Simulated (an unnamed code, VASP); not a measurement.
# Nb2CSO (Nb2COS MXene, 1 layer): VASP beside the unnamed code

Wanted: the spread between two codes on one cell, functional and k mesh. Of the first pair: The structure shown is the start of the unnamed-code relaxation below; VASP solves that cell, so the two are compared at the walk's first step.

Calculated with the unnamed code; plane waves, with VASP 6.6.1 beside it; PBE.

## (1) The starting structure

The cell holds 5 atoms: 1 S, 2 Nb, 1 C and 1 O. Cell: a = 3.151 Å, b = 3.151 Å, c = 27.359 Å, α = 90.0°, β = 90.0°, γ = 120.0°. Vacuum lies along c.

## (2) the unnamed code: relaxation, PBE

The unnamed code runs on its default PAW (the set named soft_2) files.

The two programs are compared at the cell with which this relaxation starts, whose forces are those of its first step.

input.yaml

```yaml
crystal:
  lattice:
    - [3.150576, 0.0, 0.0]
    - [-1.575288, 2.7284788526, 0.0]
    - [0.0, 0.0, 27.3586952587]
  atoms:
    - { symbol: S, position: [0.3333333333, 0.6666666667, 0.4020659573] }
    - { symbol: Nb, position: [0.6666666667, 0.3333333333, 0.4661297787] }
    - { symbol: C, position: [0.0, 0.0, 0.5115681061] }
    - { symbol: Nb, position: [0.3333333333, 0.6666666667, 0.5570064335] }
    - { symbol: O, position: [0.6666666667, 0.3333333333, 0.5979340427] }
kpoints:
  mp_grid: { grid: [12, 12, 1] }
hamiltonian:
  xc: pbe
scf:
  occupations: { method: fermi_dirac, width: 0.05 }
  convergence: { dr2_threshold: 1.0e-08 }
efield:
  axis: 3
  dipole_correction: true
  ramp_position: 0.97
  ramp_width: 0.04
relax:
  f_tol: 0.01
  cell: { fix: [c, alpha, beta] }
output:
  write_potential: true
  write_density: true
  volumetric_format: npy
```

Started as:

```sh
> dft run input.yaml --threads 4 --pin off --max-ram 8192MiB --backend cpu --events-out ev --progress --plain --runs-dir out
```

Numbers of over 12 decimals in the logs are rounded to 6 here.

Log:

```text
Warning: relax.cell: scf.convergence.dr2_threshold = 1e-8 eV is looser than the 5e-10 eV advised for a relaxation that steers and ends on the stress (1e-10 eV for each atom of the cell: 5). What an SCF threshold leaves in a stress goes as its square root, and in the free energy as the threshold itself, and one threshold admits the most on a small cell: [figures from the program's tests cut] Set scf.convergence.dr2_threshold to 5e-10 eV or tighter. The threshold is an SCF's pass mark: one that does not reach it within its budget of iterations ends unconverged, or closes short of it on a stop that the run arms, and scf.convergence.dr2_threshold's page says what that costs each kind of run
Engine: dft, aarch64-unknown-linux-gnu
Pseudopotentials: kind: paw
Pseudopotential: S, paw, valence charge 6, recommended cutoff 420 eV (normal), S.paw
Pseudopotential: Nb, paw, valence charge 13, recommended cutoff 420 eV (normal), Nb.paw
Pseudopotential: C, paw, valence charge 4, recommended cutoff 420 eV (normal), C.paw
Pseudopotential: O, paw, valence charge 6, recommended cutoff 420 eV (normal), O.paw
Functional definition: PBE
  parameter kappa = 0.804
  parameter beta = 0.066725
  exchange = pbe_x(kappa = kappa, mu = beta*pi^2/3)
  correlation = pbe_c(beta = beta)
Crystal: 5 atoms, lattice volume = 235.183 Å³
Basis set: ecut = 420 eV, 4543 PW (Γ), exchange–correlation on 48×48×384 points (8 copies of the dense FFT grid, shifted against one another)
Bands: 26, of which v1, the nominal top of the filled ones, is band 21 counted from 1 (20 counted from 0)
Symmetry: 6 space group operations
Space group: P3m1 (ITA 156), of the structure as read, at distance tolerance 6.2e-5 Å
k-points: 19 of 144 (time reversal used)
Non-local potential: S, projectors of the file, l = 0: 2, l = 1: 2, l = 2: 2
Non-local potential: Nb, projectors of the file, l = 0: 3, l = 1: 2, l = 2: 2, l = 3: 1
Non-local potential: C, projectors of the file, l = 0: 2, l = 1: 2, l = 2: 1
Non-local potential: O, projectors of the file, l = 0: 2, l = 1: 2, l = 2: 1
PAW form: soft (Blöchl's): semilocal exchange-correlation on the pseudo side does not see the compensation charge
PAW one-centre angular grid: S, 110 points (default); XC on 64 Gauss nodes
PAW one-centre angular grid: Nb, 590 points (default); XC on 64 Gauss nodes
PAW one-centre angular grid: C, 110 points (default); XC on 64 Gauss nodes
PAW one-centre angular grid: O, 110 points (default); XC on 64 Gauss nodes
Initial density: superposition of atomic densities (neutral atoms: chi_scale 0, normalization atom), corrected by the library's trained network
Initial wavefunctions: pseudopotential atomic-orbital guess
Functional: x = pbe(κ = 0.804, μ = 0.219515), c = pbe(β = 0.066725)
SCF iter   1: F=—  HF=-10828.731246 eV  |F-HF|=—  |Δ(HF+E_count)|=         —  Δρ=3.44e-3  dr2=9.51e-2  ethr=1.77e-3  p=-0.007 e·Å  D=-5.08e-3 V/Å  ΔV_dip=0.14 eV  dr2_dipole=2.08e-2  V_vac-E_F(+/−)=5.80/5.66 eV  ⟨swp⟩=9.2  Hψ=2979  notcnv=0
efield: sawtooth ramp at fractional position 0.9700 (set: `efield.ramp_position`, or a place that a band, a saddle search or an elastic batch's reference lends), width 0.0400; the density the first Hamiltonian is built on has a dipole p = -0.007 e·Å; the dipole correction subtracts the counter field D = -5.08e-3 V/Å, which shifts the + side's vacuum level by +0.14 eV against the − side's; the planar-averaged density in the ramp window peaks in size at 2.7e-6 e/Å³
preconditioner: auto → LDOS  [metal: Δε(μ)=0.053 eV  Ē_g=8.167 eV  σ=0.050 eV  W_gap=0.25  n_scr=16 (ndim 8)  ℏωp=12.3 eV  f_vac=0.689  D(μ)=2.01/eV (n_scr^D=10)  β→1.0]
SCF iter   2: F=—  HF=-10828.726572 eV  |F-HF|=—  |Δ(HF+E_count)|=   4.67e-3  Δρ=1.13e-3  dr2=3.59e-3  ethr=2.27e-4  p=-0.025 e·Å  D=-1.90e-2 V/Å  ΔV_dip=0.52 eV  dr2_dipole=2.19e-4  V_vac-E_F(+/−)=6.00/5.48 eV  ⟨swp⟩=2.2  Hψ=790  notcnv=0  defer=1
SCF iter   3: F=—  HF=-10828.726464 eV  |F-HF|=—  |Δ(HF+E_count)|=   1.08e-4  Δρ=4.20e-4  dr2=6.85e-4  ethr=8.54e-6  p=-0.027 e·Å  D=-2.04e-2 V/Å  ΔV_dip=0.56 eV  dr2_dipole=2.02e-5  V_vac-E_F(+/−)=6.04/5.48 eV  ⟨swp⟩=2.5  Hψ=1000  notcnv=0  defer=1
SCF iter   4: F=—  HF=-10828.726379 eV  |F-HF|=—  |Δ(HF+E_count)|=   8.50e-5  Δρ=1.16e-4  dr2=4.88e-5  ethr=1.63e-6  p=-0.026 e·Å  D=-2.02e-2 V/Å  ΔV_dip=0.55 eV  dr2_dipole=2.22e-6  V_vac-E_F(+/−)=6.03/5.48 eV  ⟨swp⟩=2.6  Hψ=963  notcnv=0  defer=1
SCF iter   5: F=—  HF=-10828.726388 eV  |F-HF|=—  |Δ(HF+E_count)|=   9.10e-6  Δρ=2.25e-5  dr2=1.99e-6  ethr=1.16e-7  p=-0.026 e·Å  D=-2.03e-2 V/Å  ΔV_dip=0.56 eV  dr2_dipole=1.82e-7  V_vac-E_F(+/−)=6.03/5.48 eV  ⟨swp⟩=2.8  Hψ=878  notcnv=0  defer=1
[...]
Initial wavefunctions: pseudopotential atomic-orbital guess (no wavefunctions were taken with the density)
iter 1 solved again at ethr=2.88e-7 eV; its pass at ethr=3.10e-3 eV (dr2=1.21e-4 eV) is discarded
SCF iter   1: F=—  HF=-10828.817382 eV  |F-HF|=—  |Δ(HF+E_count)|=         —  Δρ=1.06e-4  dr2=3.95e-6  ethr=2.88e-7  p=-0.005 e·Å  D=-3.38e-3 V/Å  ΔV_dip=0.09 eV  dr2_dipole=1.63e-8  V_vac-E_F(+/−)=5.58/5.49 eV  ⟨swp⟩=4.1  Hψ=4457  notcnv=0
efield: sawtooth ramp at fractional position 0.9700 (set: `efield.ramp_position`, or a place that a band, a saddle search or an elastic batch's reference lends), width 0.0400; the density the first Hamiltonian is built on has a dipole p = -0.005 e·Å; the dipole correction subtracts the counter field D = -3.38e-3 V/Å, which shifts the + side's vacuum level by +0.09 eV against the − side's; the planar-averaged density in the ramp window peaks in size at 1.2e-6 e/Å³
preconditioner: auto → LDOS  [metal: Δε(μ)=0.035 eV  Ē_g=8.153 eV  σ=0.050 eV  W_gap=0.17  n_scr=16 (ndim 8)  ℏωp=12.2 eV  f_vac=0.697  D(μ)=2.33/eV (n_scr^D=10)  β→1.0]
SCF iter   2: F=—  HF=-10828.817795 eV  |F-HF|=—  |Δ(HF+E_count)|=   4.14e-4  Δρ=3.83e-5  dr2=2.42e-6  ethr=9.41e-9  p=-0.004 e·Å  D=-3.36e-3 V/Å  ΔV_dip=0.09 eV  dr2_dipole=2.12e-9  V_vac-E_F(+/−)=5.58/5.49 eV  ⟨swp⟩=3.0  Hψ=1089  notcnv=0
SCF iter   3: F=—  HF=-10828.817792 eV  |F-HF|=—  |Δ(HF+E_count)|=   3.54e-6  Δρ=5.16e-6  dr2=9.72e-8  ethr=5.77e-9  p=-0.005 e·Å  D=-3.40e-3 V/Å  ΔV_dip=0.09 eV  dr2_dipole=1.46e-8  V_vac-E_F(+/−)=5.58/5.49 eV  ⟨swp⟩=2.0  Hψ=741  notcnv=0
SCF iter   4: F=—  HF=-10828.817795 eV  |F-HF|=—  |Δ(HF+E_count)|=   3.02e-6  Δρ=2.10e-6  dr2=1.02e-8  ethr=2.32e-10  p=-0.005 e·Å  D=-3.38e-3 V/Å  ΔV_dip=0.09 eV  dr2_dipole=2.79e-10  V_vac-E_F(+/−)=5.58/5.49 eV  ⟨swp⟩=2.8  Hψ=968  notcnv=0
SCF iter   5: F=-10828.817795 eV  HF=-10828.817795 eV  |F-HF|=3.47e-8  |Δ(HF+E_count)|=   9.03e-8  Δρ=5.82e-7  dr2=1.30e-9  ethr=2.38e-11  p=-0.005 e·Å  D=-3.38e-3 V/Å  ΔV_dip=0.09 eV  dr2_dipole=2.01e-10  V_vac-E_F(+/−)=5.58/5.49 eV  ⟨swp⟩=11.9  Hψ=3996  notcnv=0
SCF 7 converged in 5 iterations: F = -10828.817795 eV  dr2 = 1.30e-9
relax step   7: F+E_penalty+E_count = -10828.81779501 eV  Δ(F+E_penalty+E_count) = -3.975e-3 eV  max|allowed force component| = 8.800e-3 eV/Å  Δτ_max = 0.0000 Å  P = +0.018 GPa  Ω = 242.300 Å³  fix = [c, alpha, beta]  reactions: c -0.002 GPa  stress off target by 2.80e-2 GPa on what of the cell is left free  SCF on the basis re-selected at this cell (its energy is not comparable with the rows above)  (5 SCF iters)
basis re-selected at this cell: Δ(F+E_penalty+E_count) = -3.975e-3 eV, ΔP = +0.023 GPa vs the last step (what re-selecting the basis moved, of the pressure what is left beyond the Pulay correction that the steps carried, after the strain that the cell walked since its last selection, with what the two solves' SCF thresholds leave and, on support functions, any second-order correction that the steps lacked; it is no m [...]
WARN: The output density's exchange-correlation potential varies sharply where the density is thin. Do not read a vacuum level from v_tot or v_xc, or from such a field of the output density. On a cell that repeats whose density bears no net charge and no dipole along the vacuum's axis use v_es (v_loc + v_h of the components); under efield.dipole_correction with no amplitude use v_es + v_field, which holds any externa [...]
SCF converged after 5 iterations
Free energy (F): -10828.817795 eV
Harris-Foulkes:  -10828.817795 eV  (|F-HF|=3.47e-8)
Internal energy: -10828.800219 eV  (E = F + TS)
E sigma→0 (E₀):  -10828.809007 eV
Entropy (-TS):   -0.017576 eV (-3.515 meV/atom)
Fermi energy:    -0.156407 eV
Dipole field:    D = -0.003364 V/Å  (p = -0.004505 e·Å, saw-weighted, corrected)
Work function:   Φ+ = 5.5800 eV   Φ− = 5.4879 eV
Levels:          The Fermi level and band energies are counted from a zero that moves with the ramp; work functions are not
--- Per-component energies (eV) ---
  E_band       = -777.609687
  E_kinetic    = 1159.083994
  E_local      = -51682.671342  (includes V_loc(G=0)·N_el)
  E_nonlocal   = 337.305202
  E_hartree    = 25168.316267
  E_xc         = -571.671237
  E_vxc        = -669.212780  (∫ρ·V_xc dr)
  E_paw        = -7001.710122  (= ΣΔE_a)
  E_vpaw       = -258.820727  (= ΣTr[D̂ρ^β])
  E_aug_tail   = 0.002450  (compensation charges beyond the density's cutoff)
  E_efield     = 0.000008  (sawtooth field / dipole correction)
  E_vefield    = 0.070548  (∫n·V_field dr)
  E_ewald      = 21762.544561
  E_smearing   = -0.017576  (= −TS)
  E_closure    = 0.000000  (closes the sum)
  Σ components = -10828.817795   (vs F -10828.817795, Δ=0.00e0)
--- Forces (eV/Å), atoms counted from 1 ---
  atom   1  S     -0.00000000     0.00000000     0.00155402
  atom   2  Nb     0.00000000    -0.00000000    -0.00551998
  atom   3  C      0.00000000     0.00000000     0.00880058
  atom   4  Nb     0.00000000    -0.00000000    -0.00607933
  atom   5  O      0.00000000    -0.00000000     0.00124518
  max |Σ_I F_I| component: 4.73e-7 eV/Å
--- Stress (GPa, compression-positive) ---
        0.028040       0.000000      -0.000000
        0.000000       0.028040      -0.000000
        0.000000      -0.000000      -0.001933
  P = ⅓ Tr σ = 0.0180 GPa (0.180 kbar)
--- Band table (eV; the first three rows and the last of 19) ---
  k-point 0: bands = [... 17 lower, -2.3890, -0.9179, -0.9179, -0.6123, -0.6123, -0.2836, 1.0966, 1.0966, ... 1 higher]
  k-point 1: bands = [... 17 lower, -2.3218, -1.6091, -1.3716, -0.7035, -0.1482, 0.1607, 1.1246, 1.2112, ... 1 higher]
  k-point 2: bands = [... 17 lower, -3.0757, -1.9760, -1.7220, -1.1266, 0.2100, 0.6703, 1.1776, 1.6626, ... 1 higher]
  k-point 18: bands = [... 17 lower, -4.1430, -3.6507, -3.4682, 0.3476, 0.5358, 1.2014, 1.8839, 2.3484, ... 1 higher]
--- Relaxed structure (6 steps of the walk, 5 accepted, 1 SCFs on fresh bases) ---
  F+E_penalty+E_count = -10828.81779501 eV   max|allowed force component| = 8.800e-3 eV/Å   (the final SCF, on the basis selected at the relaxed cell)
  cell:  # Å, volume = 242.3005 Å³
    - [3.197894, 0, 0]
    - [-1.598947, 2.769458, 0]
    - [0, 0, 27.3586952587]
  atoms:
    - { symbol: S, position: [0.333333, 0.666667, 0.405591] }
    - { symbol: Nb, position: [0.666667, 0.333333, 0.466423] }
    - { symbol: C, position: [0, 0, 0.511495] }
    - { symbol: Nb, position: [0.333333, 0.666667, 0.556588] }
    - { symbol: O, position: [0.666667, 0.333333, 0.594607] }
```

Elapsed: 18 s, on 4 threads of Arm Neoverse V2, shared host; peak memory 0.58 GiB.

Reading the cycles: dr2 is the Hartree energy of the density residual (eV), the measure of convergence; HF is the Harris–Foulkes estimate of the energy, which meets the free energy F at convergence.

(Continued in part 2 of 2.)

[Lines on the potential files, build, host, timing and source positions are cut from VASP's logs without a mark.]

[Logs are printed without paths, hosts, clocks, repeated set-up lines and the standing remarks that a program may print on its own settings, such as how far it seeks lower states.]

[Hosts, paths, dates, database ids (printed as entryN), source tags and the programs' standing remarks are cut or masked in the printed files.]

[VASP runs that did not converge can be left out without a line of their own.]
